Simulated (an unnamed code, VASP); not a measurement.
## Cross-check of IrPd2 (Pd-Ir-Pd stack, (100) layers) between VASP and the unnamed code

Wanted: the spread between two codes on one cell, functional and k mesh. The cell is taken from a series of runs on this material, whose earlier steps may have relaxed, scaled, displaced or heated it; both programs get it as it stands.

Method: plane waves, with VASP 6.6.1 beside it; PBE, in the unnamed code.

### Step 1. Starting point

The cell holds 3 atoms: 2 Pd and 1 Ir. Its edges and angles: a = 2.724 Å, b = 2.724 Å, c = 31.480 Å, α = 90.0°, β = 90.0°, γ = 90.0°. It derives from IrPd2. Vacuum lies along c.

Structure file:

```cif
data_structure
_symmetry_space_group_name_H-M 'P 1'
_symmetry_Int_Tables_number 1
_cell_length_a 2.7244
_cell_length_b 2.7244
_cell_length_c 31.4800
_cell_angle_alpha 90.000
_cell_angle_beta 90.000
_cell_angle_gamma 90.000
_cell_volume 233.66
loop_
_atom_site_label
_atom_site_type_symbol
_atom_site_fract_x
_atom_site_fract_y
_atom_site_fract_z
_atom_site_occupancy
Pd1 Pd 0.00000 0.00000 0.17476 1
Pd2 Pd 0.00000 0.00000 0.29665 1
Ir3 Ir 0.50000 0.50000 0.23571 1
```

### Step 2. VASP: zone-centre phonons, PBE

Second derivatives magnify differences that forces hide, and they need a tight electronic threshold.

Lines of VASP's logs that name or quote its potential files are left out.

INCAR reads:

```
SYSTEM = IrPd2
PREC = Accurate
ENCUT = 500
EDIFF = 1E-08
NELM = 120
ISMEAR = 1
SIGMA = 0.2
LREAL = .FALSE.
ALGO = Normal
GGA = PE
NBANDS = 20
LASPH = .TRUE.
LORBIT = 11
LWAVE = .FALSE.
LCHARG = .FALSE.
ISIF = 2
IBRION = 8
GGA_COMPAT = .FALSE.
NELMDL = -8
KPAR = 2
```

POSCAR reads:

```
IrPd2
1.0
    2.7244090079      0.0000000000      0.0000000000
    0.0000000000      2.7244090079      0.0000000000
    0.0000000000      0.0000000000     31.4799997680
Pd Ir
2 1
Direct
    0.0000000000      0.0000000000      0.1747587096
    0.0000000000      0.0000000000      0.2966517132
    0.5000000000      0.5000000000      0.2357052114
```

KPOINTS reads:

```
Automatic mesh
0
Gamma
6 6 1
0 0 0
```

The projector-augmented-wave data sets are Pd and Ir (PBE family, release 64).

The run is started by

```bash
$ mpirun -np 2 vasp_std
```

Numbers of over 12 decimals in the logs are rounded to 6 here.

Log:

```text
[banner, memory and clock lines left out]
running    2 mpi-ranks, on    1 nodes
 distrk:  each k-point on    1 cores,    2 groups
 distr:  one band on    1 cores,    1 groups

 POSCAR found type information on POSCAR PdIr
 POSCAR found :  2 types and       3 ions
 LDA part: xc-table for (Slater+PW92), standard interpolation
 POSCAR, INCAR and KPOINTS ok, starting setup
 FFT: planning ... GRIDC
 FFT: planning ... GRID_SOFT
 FFT: planning ... GRID
 WAVECAR not read
 entering main loop
       N       E                     dE             d eps       ncg     rms          rms(c)
DAV:   1     0.209802019817E+03    0.20980E+03   -0.10552E+04   400   0.107E+03
DAV:   2    -0.377539829359E+01   -0.21358E+03   -0.19773E+03   536   0.267E+02
DAV:   3    -0.180809304704E+02   -0.14306E+02   -0.13133E+02   488   0.671E+01
DAV:   4    -0.185002580084E+02   -0.41933E+00   -0.41558E+00   500   0.123E+01
DAV:   5    -0.185114699836E+02   -0.11212E-01   -0.11199E-01   504   0.201E+00
DAV:   6    -0.185118833472E+02   -0.41336E-03   -0.41334E-03   572   0.299E-01
DAV:   7    -0.185118940726E+02   -0.10725E-04   -0.10725E-04   536   0.372E-02
DAV:   8    -0.185118942253E+02   -0.15264E-06   -0.15268E-06   560   0.370E-03    0.161E+01
DAV:   9    -0.177268395957E+02    0.78505E+00   -0.33273E+00   488   0.194E+01    0.821E+00
DAV:  10    -0.196604953898E+02   -0.19337E+01   -0.14934E+01   524   0.361E+01    0.109E+01
DAV:  11    -0.174296212013E+02    0.22309E+01   -0.95449E+00   516   0.266E+01    0.121E+00
DAV:  12    -0.174213356024E+02    0.82856E-02   -0.18996E-01   444   0.327E+00    0.514E-01
DAV:  13    -0.174184184850E+02    0.29171E-02   -0.11796E-02   592   0.106E+00    0.196E-01
DAV:  14    -0.174176995899E+02    0.71890E-03   -0.21304E-03   568   0.421E-01    0.167E-01
[...]
DAV:  25    -0.174175235368E+02   -0.20824E-05   -0.50735E-08   328   0.739E-04    0.123E-04
DAV:  26    -0.174175255716E+02   -0.20349E-05   -0.56605E-08   324   0.476E-04    0.314E-04
DAV:  27    -0.174175258023E+02   -0.23063E-06   -0.28117E-09   304   0.209E-04    0.102E-04
DAV:  28    -0.174175262260E+02   -0.42371E-06   -0.40456E-09   296   0.233E-04    0.551E-05
DAV:  29    -0.174175262964E+02   -0.70399E-07   -0.37726E-10   276   0.132E-04    0.169E-05
DAV:  30    -0.174175263107E+02   -0.14271E-07   -0.29315E-11   252   0.438E-05    0.115E-05
DAV:  31    -0.174175263449E+02   -0.34281E-07   -0.22283E-10   264   0.442E-05    0.878E-06
DAV:  32    -0.174175263449E+02    0.50022E-10    0.11020E-11   248   0.175E-05
   1 F= -.17417526E+02 E0= -.17410399E+02  d E =-.213816E-01
 Linear response reoptimize wavefunctions to high precision
DAV:   1    -0.174175263461E+02   -0.12451E-08    0.27441E-11   236   0.118E-05
DAV:   2    -0.174175263461E+02    0.50932E-10    0.33524E-11   260   0.674E-06
 Linear response DOF=           4
 Linear response progress:
  Degree of freedom:   1/  4
       N       E                     dE             d eps       ncg     rms          rms(c)
RMM:   1    -0.245144912008E+00   -0.24514E+00   -0.24143E-01  1054   0.340E+00
RMM:   2    -0.243624212954E+00    0.15207E-02   -0.46580E-03   950   0.596E-01    0.111E-01
RMM:   3    -0.243520423596E+00    0.10379E-03   -0.19162E-04   961   0.115E-01    0.625E-02
RMM:   4    -0.243799686451E+00   -0.27926E-03   -0.20242E-04  1027   0.997E-02    0.195E-01
RMM:   5    -0.243436742408E+00    0.36294E-03   -0.16505E-04  1025   0.785E-02    0.176E-02
RMM:   6    -0.243403152914E+00    0.33589E-04   -0.29922E-06  1007   0.137E-02    0.703E-03
RMM:   7    -0.243367700753E+00    0.35452E-04   -0.10011E-06   973   0.657E-03    0.539E-03
RMM:   8    -0.243361431087E+00    0.62697E-05   -0.31003E-08   919   0.508E-03    0.191E-03
RMM:   9    -0.243355564652E+00    0.58664E-05   -0.40313E-07  1026   0.190E-03    0.163E-03
RMM:  10    -0.243351418536E+00    0.41461E-05    0.62313E-08  1025   0.873E-04    0.219E-04
RMM:  11    -0.243349932525E+00    0.14860E-05    0.67719E-09  1044   0.234E-04    0.515E-05
RMM:  12    -0.243350010200E+00   -0.77675E-07   -0.11562E-08  1046   0.951E-05    0.192E-05
RMM:  13    -0.243350133197E+00   -0.12300E-06    0.58685E-10  1085   0.560E-05    0.754E-06
RMM:  14    -0.243350181315E+00   -0.48117E-07    0.22378E-08  1107   0.444E-05    0.181E-06
RMM:  15    -0.243350189317E+00   -0.80029E-08    0.31065E-08  1004   0.399E-05    0.181E-06
 first order change of Fermi-energy  -0.74305E-03
 force on displaced ion       1 direction 1 :  -3.128   0.000   0.036
 Linear response progress:
  Degree of freedom:   2/  4
       N       E                     dE             d eps       ncg     rms          rms(c)
RMM:   1    -0.303581975537E+00   -0.30358E+00   -0.25492E-01   681   0.354E+00
RMM:   2    -0.302155616075E+00    0.14264E-02   -0.66652E-03   602   0.655E-01    0.331E-01
RMM:   3    -0.325247557870E+00   -0.23092E-01   -0.13049E-02   655   0.720E-01    0.159E+00
RMM:   4    -0.301855871466E+00    0.23392E-01   -0.66537E-03   642   0.524E-01    0.196E-01
RMM:   5    -0.302308852266E+00   -0.45298E-03   -0.11984E-03   542   0.263E-01    0.269E-01
RMM:   6    -0.302054552235E+00    0.25430E-03   -0.46567E-04   564   0.169E-01    0.522E-02
RMM:   7    -0.302034157058E+00    0.20395E-04   -0.49451E-05   631   0.411E-02    0.205E-02
RMM:   8    -0.301986199281E+00    0.47958E-04   -0.27917E-06   626   0.105E-02    0.916E-03
RMM:   9    -0.301917228942E+00    0.68970E-04   -0.30279E-06   644   0.109E-02    0.209E-03
RMM:  10    -0.301929416534E+00   -0.12188E-04   -0.19854E-07   615   0.379E-03    0.762E-04
RMM:  11    -0.301927625422E+00    0.17911E-05   -0.23982E-08   649   0.115E-03    0.646E-04
RMM:  12    -0.301933146208E+00   -0.55208E-05   -0.20741E-08   680   0.741E-04    0.552E-04
RMM:  13    -0.301937294287E+00   -0.41481E-05   -0.62646E-08   690   0.597E-04    0.147E-04
RMM:  14    -0.301941506562E+00   -0.42123E-05   -0.94550E-08   712   0.524E-04    0.113E-04
RMM:  15    -0.301941250142E+00    0.25642E-06    0.63547E-09   696   0.257E-04    0.600E-05
RMM:  16    -0.301941188498E+00    0.61644E-07    0.48395E-08   713   0.166E-04    0.262E-05
RMM:  17    -0.301941230070E+00   -0.41571E-07    0.22534E-07   714   0.108E-04    0.186E-05
RMM:  18    -0.301941316084E+00   -0.86015E-07    0.79858E-09   714   0.701E-05    0.839E-06
RMM:  19    -0.301941255291E+00    0.60793E-07   -0.33225E-09   709   0.509E-05    0.455E-06
RMM:  20    -0.301941284596E+00   -0.29305E-07   -0.34255E-08   695   0.340E-05    0.268E-06
RMM:  21    -0.301941300758E+00   -0.16162E-07    0.34535E-08   688   0.262E-05    0.157E-06
RMM:  22    -0.301941286176E+00    0.14583E-07    0.29670E-08   597   0.203E-05    0.764E-07
RMM:  23    -0.301941281622E+00    0.45539E-08    0.21815E-08   592   0.196E-05    0.460E-07
 first order change of Fermi-energy   0.17914E+00
 force on displaced ion       1 direction 3 :   0.000  -0.000  -5.969
 Linear response progress:
  Degree of freedom:   3/  4
       N       E                     dE             d eps       ncg     rms          rms(c)
RMM:   1    -0.178521038980E+00   -0.17852E+00   -0.14543E-01  1174   0.244E+00
RMM:   2    -0.175874731512E+00    0.26463E-02   -0.45526E-03   909   0.536E-01    0.141E-01
RMM:   3    -0.175215700797E+00    0.65903E-03   -0.43684E-04   902   0.143E-01    0.802E-02
RMM:   4    -0.174908895496E+00    0.30681E-03   -0.78842E-04   955   0.150E-01    0.184E-02
RMM:   5    -0.174901339894E+00    0.75556E-05   -0.23062E-05   955   0.336E-02    0.100E-02
RMM:   6    -0.174860607199E+00    0.40733E-04   -0.36111E-06   950   0.130E-02    0.842E-03
RMM:   7    -0.174855949977E+00    0.46572E-05   -0.85709E-07   922   0.849E-03    0.163E-03
RMM:   8    -0.174847139897E+00    0.88101E-05   -0.21950E-07   967   0.246E-03    0.415E-04
RMM:   9    -0.174843733095E+00    0.34068E-05   -0.28579E-08  1017   0.732E-04    0.113E-04
RMM:  10    -0.174843598967E+00    0.13413E-06   -0.13548E-08  1038   0.196E-04    0.620E-05
RMM:  11    -0.174843846057E+00   -0.24709E-06   -0.22358E-08  1035   0.130E-04    0.134E-05
RMM:  12    -0.174843919142E+00   -0.73085E-07    0.51091E-08  1077   0.776E-05    0.993E-06
RMM:  13    -0.174843931831E+00   -0.12689E-07    0.94360E-08  1038   0.658E-05    0.249E-06
RMM:  14    -0.174843932972E+00   -0.11408E-08    0.11517E-07  1075   0.610E-05    0.126E-06
RMM:  15    -0.174843932957E+00    0.15016E-10    0.11525E-07   683   0.593E-05    0.926E-07
RMM:  16    -0.174843931121E+00    0.18358E-08    0.12106E-07   764   0.595E-05    0.750E-07
RMM:  17    -0.174843930484E+00    0.63734E-09    0.11774E-07   602   0.592E-05    0.777E-07
RMM:  18    -0.174843930077E+00    0.40732E-09    0.12277E-07   635   0.592E-05    0.689E-07
RMM:  19    -0.174843930527E+00   -0.44998E-09    0.11878E-07   581   0.592E-05    0.735E-07
 first order change of Fermi-energy   0.37034E-03
 force on displaced ion       3 direction 1 :  -6.846   0.000   0.000
 Linear response progress:
  Degree of freedom:   4/  4
       N       E                     dE             d eps       ncg     rms          rms(c)
RMM:   1    -0.247683937639E+00   -0.24768E+00   -0.96879E-02   776   0.257E+00
RMM:   2    -0.247033452771E+00    0.65048E-03   -0.56624E-03   558   0.580E-01    0.361E-01
RMM:   3    -0.285844544614E+00   -0.38811E-01   -0.26347E-02   679   0.885E-01    0.207E+00
RMM:   4    -0.246671795603E+00    0.39173E-01   -0.13761E-02   628   0.578E-01    0.347E-01
RMM:   5    -0.245608681152E+00    0.10631E-02   -0.68159E-04   611   0.123E-01    0.125E-01
RMM:   6    -0.245503027164E+00    0.10565E-03   -0.15475E-04   643   0.512E-02    0.163E-02
RMM:   7    -0.245497239050E+00    0.57881E-05   -0.16800E-05   596   0.177E-02    0.881E-03
RMM:   8    -0.245483072220E+00    0.14167E-04   -0.38426E-06   623   0.777E-03    0.592E-03
RMM:   9    -0.245479206575E+00    0.38656E-05   -0.11757E-06   647   0.349E-03    0.185E-03
RMM:  10    -0.245479291190E+00   -0.84614E-07   -0.40826E-07   661   0.115E-03    0.512E-04
RMM:  11    -0.245479364609E+00   -0.73420E-07   -0.12405E-07   666   0.565E-04    0.250E-04
RMM:  12    -0.245479618007E+00   -0.25340E-06   -0.89806E-08   681   0.578E-04    0.184E-04
RMM:  13    -0.245479325196E+00    0.29281E-06   -0.64978E-08   695   0.427E-04    0.180E-04
RMM:  14    -0.245478709407E+00    0.61579E-06   -0.14269E-08   705   0.353E-04    0.528E-05
RMM:  15    -0.245478582016E+00    0.12739E-06    0.12951E-07   712   0.232E-04    0.391E-05
RMM:  16    -0.245478617281E+00   -0.35265E-07    0.32236E-07   707   0.126E-04    0.140E-05
RMM:  17    -0.245478671654E+00   -0.54373E-07   -0.31657E-08   720   0.995E-05    0.680E-06
RMM:  18    -0.245478682203E+00   -0.10549E-07    0.45988E-08   711   0.787E-05    0.363E-06
RMM:  19    -0.245478676260E+00    0.59430E-08    0.74381E-08   615   0.596E-05    0.217E-06
 first order change of Fermi-energy  -0.84755E-04
 force on displaced ion       3 direction 3 :  -0.000  -0.000  -9.089
 Linear response finished
```

Hardware: 2 MPI ranks of Intel Xeon 6975P-C (Granite Rapids), shared host.

From OUTCAR (step 2):

```text
ion  position               nearest neighbor table
   1  0.000  0.000  0.175-   3 2.72   3 2.72   3 2.72   3 2.72
   2  0.000  0.000  0.297-   3 2.72   3 2.72   3 2.72   3 2.72
   3  0.500  0.500  0.236-   2 2.72   2 2.72   2 2.72   2 2.72   1 2.72   1 2.72   1 2.72   1 2.72

  LATTYP: Found a simple tetragonal cell.
 ALAT       =     2.7244090079
 C/A-ratio  =    11.5547994727

 Subroutine GETGRP returns: Found 16 space group operations
 (whereof  8 operations were pure point group operations)

The static configuration has the point symmetry C_4v.
 The point group associated with its full space group is D_4h.

 Found     10 irreducible k-points:

   k-points           NKPTS =     10   k-points in BZ     NKDIM =     10   number of bands    NBANDS=     20

   dimension x,y,z NGX =    20 NGY =   20 NGZ =  240
   dimension x,y,z NGXF=    40 NGYF=   40 NGZF=  480

   ENCUT  =  500.0 eV  36.75 Ry    6.06 a.u.   4.97  4.97 57.40*2*pi/ulx,y,z

   NELECT =      29.0000    total number of electrons

 k-points in reciprocal lattice and weights: Automatic mesh
   0.00000000  0.00000000  0.00000000       0.028
   0.16666667  0.00000000  0.00000000       0.111
   0.33333333  0.00000000  0.00000000       0.111
   0.50000000  0.00000000  0.00000000       0.056
   0.16666667  0.16666667  0.00000000       0.111
   0.33333333  0.16666667  0.00000000       0.222
   0.50000000  0.16666667  0.00000000       0.111
   0.33333333  0.33333333  0.00000000       0.111
   0.50000000  0.33333333  0.00000000       0.111
   0.50000000  0.50000000  0.00000000       0.028

 average (electrostatic) potential at core
       1 -82.5086       2 -82.5086       3 -60.6040

  Total        0.2110269      0.2110269     -0.2021274      0.0000000      0.0000000      0.0000000
  in kB        1.4470018      1.4470018     -1.3859785      0.0000000      0.0000000      0.0000000
  external PRESSURE =       0.5026750 kB  Pullay stress =       0.0000000 kB

  energy-cutoff  :      500.00
  volume of cell :      233.66
      direct lattice vectors                 reciprocal lattice vectors
     2.724409008  0.000000000  0.000000000     0.367052083  0.000000000  0.000000000
     0.000000000  2.724409008  0.000000000     0.000000000  0.367052083  0.000000000
     0.000000000  0.000000000 31.479999768     0.000000000  0.000000000  0.031766201

 POSITION                                       TOTAL-FORCE (eV/Angst)
 -----------------------------------------------------------------------------------
      0.00000      0.00000      5.50140         0.000000     -0.000000      0.047302
      0.00000      0.00000      9.33860         0.000000      0.000000     -0.047302
      1.36220      1.36220      7.42000        -0.000000     -0.000000     -0.000000
 -----------------------------------------------------------------------------------
    total drift:                                0.000000      0.000000      0.000013

 Eigenvectors and eigenvalues of the dynamical matrix
 ----------------------------------------------------

   1 f  =    4.687861 THz    29.454697 2PiTHz  156.370200 cm-1    19.387425 meV
             X         Y         Z           dx          dy          dz
      0.000000  0.000000  5.501404     0.000000    0.000000   -0.486893
      0.000000  0.000000  9.338596     0.000000    0.000000   -0.486893
      1.362205  1.362205  7.420000     0.000000    0.000000    0.725169

   2 f  =    4.122672 THz    25.903511 2PiTHz  137.517532 cm-1    17.049993 meV
             X         Y         Z           dx          dy          dz
      0.000000  0.000000  5.501404    -0.000000    0.000000   -0.707107
      0.000000  0.000000  9.338596    -0.000000    0.000000    0.707107
      1.362205  1.362205  7.420000     0.000000   -0.000000    0.000000

   3 f  =    4.071304 THz    25.580756 2PiTHz  135.804076 cm-1    16.837552 meV
             X         Y         Z           dx          dy          dz
      0.000000  0.000000  5.501404     0.482498    0.068145   -0.000000
      0.000000  0.000000  9.338596     0.482498    0.068145    0.000000
      1.362205  1.362205  7.420000    -0.717520   -0.101338    0.000000

   4 f  =    4.071304 THz    25.580756 2PiTHz  135.804076 cm-1    16.837552 meV
             X         Y         Z           dx          dy          dz
      0.000000  0.000000  5.501404    -0.068145    0.482498    0.000000
      0.000000  0.000000  9.338596    -0.068145    0.482498   -0.000000
      1.362205  1.362205  7.420000     0.101338   -0.717520    0.000000

   5 f  =    2.549005 THz    16.015872 2PiTHz   85.025662 cm-1    10.541834 meV
             X         Y         Z           dx          dy          dz
      0.000000  0.000000  5.501404     0.686827    0.168132    0.000000
      0.000000  0.000000  9.338596    -0.686827   -0.168132   -0.000000
      1.362205  1.362205  7.420000    -0.000000    0.000000    0.000000

   6 f  =    2.549005 THz    16.015872 2PiTHz   85.025662 cm-1    10.541834 meV
             X         Y         Z           dx          dy          dz
      0.000000  0.000000  5.501404     0.168132   -0.686827    0.000000
      0.000000  0.000000  9.338596    -0.168132    0.686827   -0.000000
      1.362205  1.362205  7.420000     0.000000   -0.000000    0.000000

   7 f/i=    0.001420 THz     0.008922 2PiTHz    0.047368 cm-1     0.005873 meV
             X         Y         Z           dx          dy          dz
      0.000000  0.000000  5.501404     0.211677   -0.466632   -0.000000
      0.000000  0.000000  9.338596     0.211677   -0.466632   -0.000000
      1.362205  1.362205  7.420000     0.284685   -0.627574    0.000000

   8 f/i=    0.001420 THz     0.008922 2PiTHz    0.047368 cm-1     0.005873 meV
             X         Y         Z           dx          dy          dz
      0.000000  0.000000  5.501404    -0.466632   -0.211677   -0.000000
      0.000000  0.000000  9.338596    -0.466632   -0.211677    0.000000
      1.362205  1.362205  7.420000    -0.627574   -0.284685    0.000000

   9 f/i=    0.001956 THz     0.012291 2PiTHz    0.065249 cm-1     0.008090 meV
             X         Y         Z           dx          dy          dz
      0.000000  0.000000  5.501404     0.000000   -0.000000    0.512772
      0.000000  0.000000  9.338596     0.000000   -0.000000    0.512772
      1.362205  1.362205  7.420000     0.000000    0.000000    0.688571

 ELASTIC MODULI CONTR FROM IONIC RELAXATION (kBar)
 Direction    XX          YY          ZZ          XY          YZ          ZX
 --------------------------------------------------------------------------------
 XX        -203.9967   -203.9967   -277.3037      0.0000      0.0000      0.0000
 YY        -203.9967   -203.9967   -277.3037      0.0000      0.0000      0.0000
 ZZ        -277.3037   -277.3037   -376.9538      0.0000      0.0000      0.0000
 XY           0.0000      0.0000      0.0000      0.0000      0.0000      0.0000
 YZ           0.0000      0.0000      0.0000      0.0000    -97.2256     -0.0000
 ZX           0.0000      0.0000      0.0000      0.0000     -0.0000   -109.2570
 --------------------------------------------------------------------------------
```

[end of part 1 of 2]

[Lines on the potential files, build, host, timing and source positions are cut from VASP's logs without a mark.]

[Logs are printed without paths, hosts, clocks, repeated set-up lines and the standing remarks that a program may print on its own settings, such as how far it seeks lower states.]

[Hosts, paths, dates, database ids (printed as entryN), source tags and the programs' standing remarks are cut or masked in the printed files.]

[VASP runs that did not converge can be left out without a line of their own.]
